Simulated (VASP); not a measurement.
All values below come from PBEsol GGA, VASP's PBE PAW potentials (set 64) (plane waves; VASP).

VASP input:

File KPOINTS:
```
k-points along high-symmetry lines
12
Line-mode
Reciprocal
  0.000000   0.000000   0.000000 ! GAMMA
  0.500000   0.500000   0.500000 ! T

  0.500000   0.500000   0.500000 ! T
  0.828407   0.171593   0.500000 ! H_2

  0.500000  -0.171593   0.171593 ! H_0
  0.500000   0.000000   0.000000 ! L

  0.500000   0.000000   0.000000 ! L
  0.000000   0.000000   0.000000 ! GAMMA

  0.000000   0.000000   0.000000 ! GAMMA
  0.335796  -0.335796   0.000000 ! S_0

  0.664204   0.000000   0.335796 ! S_2
  0.500000   0.000000   0.500000 ! F

  0.500000   0.000000   0.500000 ! F
  0.000000   0.000000   0.000000 ! GAMMA
```

**POSCAR**
```
C
1
    1.2307929713     0.7105990492     7.6741452265
   -1.2307929713     0.7105990492     7.6741452265
    0.0000000000    -1.4211971737     7.6741452327
C
4
Direct
  0.9125826590   0.9125826590   0.9125826590
  0.0874173410   0.0874173410   0.0874173410
  0.2459199403   0.2459199403   0.2459199403
  0.7540800597   0.7540800597   0.7540800597
```

INCAR:
```
SYSTEM = C
PREC = Accurate
ENCUT = 520
EDIFF = 1E-7
NELM = 100
ALGO = Normal
LREAL = .FALSE.
LASPH = .TRUE.
ISMEAR = 0
SIGMA = 0.05
GGA = PS
LWAVE = .FALSE.
LCHARG = .FALSE.
LORBIT = 11
ICHARG = 11
```

POTCAR, in this order: C (PBE.64 set). Program: vasp_std. Read from the step before: CHGCAR.

Output of the run:

OSZICAR:
```
       N       E                     dE             d eps       ncg     rms          rms(c)
DAV:   1     0.526825693502E+02    0.52683E+02   -0.77783E+03  2016   0.118E+03
DAV:   2    -0.302691770760E+02   -0.82952E+02   -0.73252E+02  2876   0.213E+02
DAV:   3    -0.344882597889E+02   -0.42191E+01   -0.41561E+01  2552   0.498E+01
DAV:   4    -0.345510253167E+02   -0.62766E-01   -0.62721E-01  2636   0.645E+00
DAV:   5    -0.345524526388E+02   -0.14273E-02   -0.14264E-02  2512   0.895E-01
DAV:   6    -0.345525100675E+02   -0.57429E-04   -0.57426E-04  2792   0.151E-01
DAV:   7    -0.345525108344E+02   -0.76689E-06   -0.76706E-06  2464   0.210E-02
DAV:   8    -0.345525108619E+02   -0.27552E-07   -0.27898E-07  2320   0.356E-03
   1 F= -.34552511E+02 E0= -.34552222E+02  d E =-.577927E-03
```

OUTCAR:
```
 val. band max:        3.4853943286   @ k =   0.5000  -0.1560   0.1560

 cond. band min:       3.5558342936   @ k =   0.5000  -0.1716   0.1716



 k-point     1 :       0.0000    0.0000    0.0000
  band No.  band energies     occupation
      1     -16.0427      2.00000
      2     -15.9324      2.00000
      3      -4.6329      2.00000
      4      -3.6333      2.00000
      5       0.5323      2.00000
      6       0.5323      2.00000
      7       0.5386      2.00000
      8       0.5386      2.00000
      9       6.8281      0.00000
     10      11.3368      0.00000
     11      11.8476      0.00000
     12      11.8595      0.00000

 k-point     2 :       0.0455    0.0455    0.0455
  band No.  band energies     occupation
      1     -16.0423      2.00000
      2     -15.9328      2.00000
      3      -4.6289      2.00000
      4      -3.6387      2.00000
      5       0.5323      2.00000
      6       0.5323      2.00000
      7       0.5386      2.00000
      8       0.5386      2.00000
      9       6.8443      0.00000
     10      11.2945      0.00000
     11      11.8509      0.00000
     12      11.8620      0.00000

 k-point     3 :       0.0909    0.0909    0.0909
  band No.  band energies     occupation
      1     -16.0410      2.00000
      2     -15.9343      2.00000
      3      -4.6167      2.00000
      4      -3.6548      2.00000
      5       0.5322      2.00000
      6       0.5322      2.00000
      7       0.5387      2.00000
      8       0.5387      2.00000
      9       6.8926      0.00000
     10      11.1702      0.00000
     11      11.8542      0.00000
     12      11.8567      0.00000

 k-point     4 :       0.1364    0.1364    0.1364
  band No.  band energies     occupation
      1     -16.0388      2.00000
      2     -15.9366      2.00000
      3      -4.5967      2.00000
      4      -3.6808      2.00000
      5       0.5321      2.00000
      6       0.5321      2.00000
      7       0.5388      2.00000
...
```

The density is held fixed in this step, so its total energy and stress have no physical meaning.

The structure comes from a computed database's C entry (R-3m); how it stands against other phases isn't given here. It was relaxed first, which changed the volume by -8 %. It is a stack of graphene-like layers, and PBEsol lacks long-range dispersion, so the spacing between layers isn't reliable.

The band edges printed above are those of the sampled k-points only. The path steps over the zone-corner (K) line close to H_0, where the bands of graphene-like layers meet, so the small difference between the edges doesn't show a true gap.
